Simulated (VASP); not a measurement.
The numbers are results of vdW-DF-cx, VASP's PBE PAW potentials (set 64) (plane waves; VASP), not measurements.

VASP ran on this input.

INCAR:
```
! general
SYSTEM  =ZrS2
PREC    =Accurate
ENCUT   =520
LREAL   =F   ! projection in real space or not
LASPH   =T   ! aspherical one-centre terms

! electronic loop
EDIFF   =1E-7
NELM    =100   ! most electronic steps
ALGO    =Normal   ! blocked Davidson
LMAXMIX =4

! smearing
ISMEAR  =0
SIGMA   =0.05

! functional
GGA     =CX
LUSE_VDW=T
AGGAC   =0.0

! ions
IBRION  =2   ! conjugate gradients
NSW     =30   ! most ionic steps
ISIF    =4   ! ions and shape, fixed volume
EDIFFG  =-0.01   ! ionic stop

! output
LWAVE   =F
LCHARG  =F
```

KPOINTS:
```
Automatic mesh
0
Gamma
7 7 4
0 0 0
```

POSCAR:
```
ZrS2
1
    1.7999629828    -3.1176273595     0.0000000000
    1.7999629828     3.1176273595     0.0000000000
    0.0000000000     0.0000000000     5.7578549250
Zr S
1 2
Direct
  0.0000000000   0.0000000000   0.0000000000
  0.3333330000   0.6666670000   0.2511385674
  0.6666670000   0.3333330000   0.7488614326
```

POTCAR, in this order: Zr_sv S (PBE.64 set). Program: vasp_std.

The run wrote:

File OUTCAR:
```
 ion  position               nearest neighbor table
   1  0.000  0.000  0.000-   2 2.53   3 2.53   3 2.53   2 2.53   3 2.53   2 2.53
   2  0.333  0.667  0.251-   1 2.53   1 2.53   1 2.53
   3  0.667  0.333  0.749-   1 2.53   1 2.53   1 2.53
  LATTYP: Found a hexagonal cell.
 ALAT       =     3.5999259843
 C/A-ratio  =     1.5994370301
 Subroutine PRICEL returns:
 Original cell was already a primitive cell.
 Subroutine GETGRP returns: Found 12 space group operations
The static configuration has the point symmetry D_3d.
The dynamic configuration has the point symmetry D_3d.
 Subroutine INISYM returns: Found 12 space group operations
 Subroutine IBZKPT returns following result:
 Found     28 irreducible k-points:

 Following reciprocal coordinates:
            Coordinates               Weight
  0.000000  0.000000  0.000000      1.000000
  0.142857  0.000000  0.000000      6.000000
  0.285714  0.000000  0.000000      6.000000
  0.428571  0.000000  0.000000      6.000000
  0.142857  0.142857  0.000000      6.000000
  0.285714  0.142857  0.000000     12.000000
  0.428571  0.142857  0.000000      6.000000
...
```

File OSZICAR:
```
       N       E                     dE             d eps       ncg     rms          rms(c)
DAV:   1     0.189126907075E+03    0.18913E+03   -0.12448E+04   896   0.140E+03
DAV:   2    -0.810554967394E+01   -0.19723E+03   -0.19538E+03  1216   0.320E+02
DAV:   3    -0.178894438388E+02   -0.97839E+01   -0.97705E+01  1528   0.689E+01
DAV:   4    -0.181919565848E+02   -0.30251E+00   -0.30246E+00  1272   0.978E+00
DAV:   5    -0.181971217380E+02   -0.51652E-02   -0.51650E-02  1408   0.117E+00    0.184E+01
DAV:   6    -0.163629883375E+02    0.18341E+01   -0.75808E+00  1056   0.158E+01    0.914E+00
DAV:   7    -0.162979905726E+02    0.64998E-01   -0.65450E-01  1400   0.487E+00    0.390E+00
DAV:   8    -0.163042704661E+02   -0.62799E-02   -0.72158E-02  1224   0.189E+00    0.840E-01
DAV:   9    -0.163044778845E+02   -0.20742E-03   -0.97745E-03  1176   0.716E-01    0.427E-01
DAV:  10    -0.163047631104E+02   -0.28523E-03   -0.18604E-03  1312   0.332E-01    0.199E-01
DAV:  11    -0.163047129943E+02    0.50116E-04   -0.18316E-04  1192   0.103E-01    0.478E-02
DAV:  12    -0.163047396833E+02   -0.26689E-04   -0.58547E-05  1064   0.555E-02    0.245E-02
DAV:  13    -0.163047386619E+02    0.10214E-05   -0.28901E-06  1328   0.973E-03    0.119E-02
DAV:  14    -0.163047390791E+02   -0.41721E-06   -0.18407E-06  1208   0.738E-03    0.133E-03
DAV:  15    -0.163047390849E+02   -0.58485E-08   -0.13128E-07   856   0.216E-03
   1 F= -.16304739E+02 E0= -.16304739E+02  d E =-.163047E+02
       N       E                     dE             d eps       ncg     rms          rms(c)
DAV:   1    -0.163151321481E+02   -0.10393E-01   -0.98113E-01   896   0.538E+00    0.706E-01
DAV:   2    -0.163163150051E+02   -0.11829E-02   -0.40493E-02  1024   0.127E+00    0.321E-01
DAV:   3    -0.163160918977E+02    0.22311E-03   -0.11372E-03  1440   0.225E-01    0.196E-01
DAV:   4    -0.163160238424E+02    0.68055E-04   -0.63514E-04  1080   0.157E-01    0.328E-02
DAV:   5    -0.163160180404E+02    0.58020E-05   -0.58115E-05  1104   0.507E-02    0.227E-02
DAV:   6    -0.163160166436E+02    0.13968E-05   -0.18046E-05  1080   0.251E-02    0.108E-02
DAV:   7    -0.163160162612E+02    0.38243E-06   -0.29464E-06  1136   0.109E-02    0.285E-03
DAV:   8    -0.163160162682E+02   -0.69954E-08   -0.55940E-08   632   0.197E-03
   2 F= -.16316016E+02 E0= -.16316016E+02  d E =-.112772E-01
       N       E                     dE             d eps       ncg     rms          rms(c)
DAV:   1    -0.163182461309E+02   -0.22299E-02   -0.73697E-01   896   0.467E+00    0.614E-01
DAV:   2    -0.163192052441E+02   -0.95911E-03   -0.30893E-02  1040   0.111E+00    0.274E-01
DAV:   3    -0.163190384944E+02    0.16675E-03   -0.82535E-04  1424   0.192E-01    0.166E-01
DAV:   4    -0.163189855024E+02    0.52992E-04   -0.49173E-04  1080   0.137E-01    0.285E-02
DAV:   5    -0.163189810948E+02    0.44076E-05   -0.45305E-05  1080   0.446E-02    0.194E-02
DAV:   6    -0.163189799270E+02    0.11679E-05   -0.14537E-05  1056   0.223E-02    0.948E-03
DAV:   7    -0.163189796170E+02    0.30993E-06   -0.23057E-06  1112   0.967E-03    0.243E-03
DAV:   8    -0.163189796233E+02   -0.62855E-08   -0.45092E-08   592   0.175E-03
   3 F= -.16318980E+02 E0= -.16318980E+02  d E =-.142405E-01
       N       E                     dE             d eps       ncg     rms          rms(c)
DAV:   1    -0.163250510034E+02   -0.60714E-02   -0.28187E-01   896   0.427E+00    0.427E-01
DAV:   2    -0.163209829354E+02    0.40681E-02   -0.18205E-02  1112   0.889E-01    0.224E-01
DAV:   3    -0.163203964299E+02    0.58651E-03   -0.13703E-03  1216   0.258E-01    0.906E-02
DAV:   4    -0.163202367676E+02    0.15966E-03   -0.37447E-04  1216   0.144E-01    0.306E-02
DAV:   5    -0.163202328942E+02    0.38735E-05   -0.42674E-05  1144   0.441E-02    0.131E-02
DAV:   6    -0.163202337137E+02   -0.81947E-06   -0.43165E-06  1160   0.135E-02    0.608E-03
DAV:   7    -0.163202340915E+02   -0.37788E-06   -0.11267E-06  1136   0.704E-03    0.201E-03
DAV:   8    -0.163202341594E+02   -0.67865E-07   -0.64721E-08   584   0.212E-03
   4 F= -.16320234E+02 E0= -.16320234E+02  d E =-.125454E-02
       N       E                     dE             d eps       ncg     rms          rms(c)
DAV:   1    -0.163221665130E+02   -0.19324E-02   -0.10432E-01   896   0.259E+00    0.260E-01
DAV:   2    -0.163206664878E+02    0.15000E-02   -0.67060E-03  1080   0.541E-01    0.136E-01
DAV:   3    -0.163204496670E+02    0.21682E-03   -0.51309E-04  1232   0.157E-01    0.552E-02
DAV:   4    -0.163203906886E+02    0.58978E-04   -0.13806E-04  1216   0.872E-02    0.185E-02
DAV:   5    -0.163203892392E+02    0.14494E-05   -0.16032E-05  1152   0.268E-02    0.797E-03
DAV:   6    -0.163203895450E+02   -0.30582E-06   -0.16805E-06  1152   0.842E-03    0.367E-03
DAV:   7    -0.163203896761E+02   -0.13108E-06   -0.41006E-07  1024   0.427E-03    0.124E-03
DAV:   8    -0.163203897040E+02   -0.27868E-07   -0.24638E-08   528   0.130E-03
   5 F= -.16320390E+02 E0= -.16320390E+02  d E =-.141008E-02
```

OUTCAR:
```
------------------------ aborting loop because EDIFF is reached ----------------------------------------
  FORCE on cell =-STRESS in cart. coord.  units (eV):
  Direction    XX          YY          ZZ          XY          YZ          ZX
  --------------------------------------------------------------------------------------
  Total        0.2936800      0.2936800      0.3163864      0.0000000     -0.0000000     -0.0000000
  in kB        7.2812587      7.2812588      7.8442225      0.0000000     -0.0000000     -0.0000000
  external PRESSURE =       7.4689133 kB  Pullay stress =       0.0000000 kB
  volume of cell :       64.62
      direct lattice vectors                 reciprocal lattice vectors
     1.811097372 -3.136912691 -0.000000000     0.276075714 -0.159392387  0.000000000
     1.811097372  3.136912691  0.000000000     0.276075714  0.159392387  0.000000000
    -0.000000000  0.000000000  5.687275470     0.000000000 -0.000000000  0.175831117
 POSITION                                       TOTAL-FORCE (eV/Angst)
 -----------------------------------------------------------------------------------
     -0.00000      0.00000      5.68728        -0.000000     -0.000000      0.000000
      1.81110      1.04564      1.46536         0.000000     -0.000000     -0.003524
      1.81110     -1.04564      4.22192         0.000000      0.000000      0.003524
 -----------------------------------------------------------------------------------
    total drift:                               -0.000000      0.000000      0.000000
  FREE ENERGIE OF THE ION-ELECTRON SYSTEM (eV)
  ---------------------------------------------------
  free  energy   TOTEN  =       -16.3203897040 eV

  energy  without entropy=      -16.3203897040  energy(sigma->0) =      -16.32038970

 reached required accuracy - stopping structural energy minimisation
```
(Selected blocks of OUTCAR.)

**CONTCAR**
```
ZrS2
   1.00000000000000
     1.8110973722807697   -3.1369126905891140   -0.0000000000000000
     1.8110973722807697    3.1369126905891140    0.0000000000000000
    -0.0000000000000000    0.0000000000000000    5.6872754695766190
  Zr              S
     1     2
Direct
     0.0000000000000000    0.0000000000000000    1.0000000000000000
     0.3333330000000032    0.6666669999999968    0.2576555643463161
     0.6666669999999968    0.3333330000000032    0.7423444356536839
```

The compound is ZrS2 in the 1T layered structure. This cell is one point of a volume scan, at 0.97 of the reference volume. Symmetry was kept, so distortions that lower it aren't found.
